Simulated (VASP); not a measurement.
CdSe (wurtzite): the cohesive energy from VASP (plane waves, PAW) at several levels of theory. Atoms are spin-polarised in a large box without symmetry, with the spin fixed by Hund's rule, and may not be in the lowest state of each functional; no zero-point energy is added.

```tsv
level	cohesive energy (eV/atom)
LDA	3.08
PBE	2.30
PBEsol	2.65
r2SCAN	2.54
```

The cell of the LDA run:

Space group P6₃mc (No. 186); a = 4.263 Å, b = 4.263 Å, c = 6.952 Å, α = 90.00°, β = 90.00°, γ = 120.00°

```csv
atom,site,symmetry,x,y,z
Cd,2b,3m.,0.3333,0.6667,0.0000
Se,2b,3m.,0.3333,0.6667,0.3760
```

Only levels that ran to the end are used. Left out are those held back, those with too coarse a band path, GW runs whose mesh misses a band edge, hybrids' fits of cells that aren't cubic and levels without matching references; a question may draw on a part of the rest.
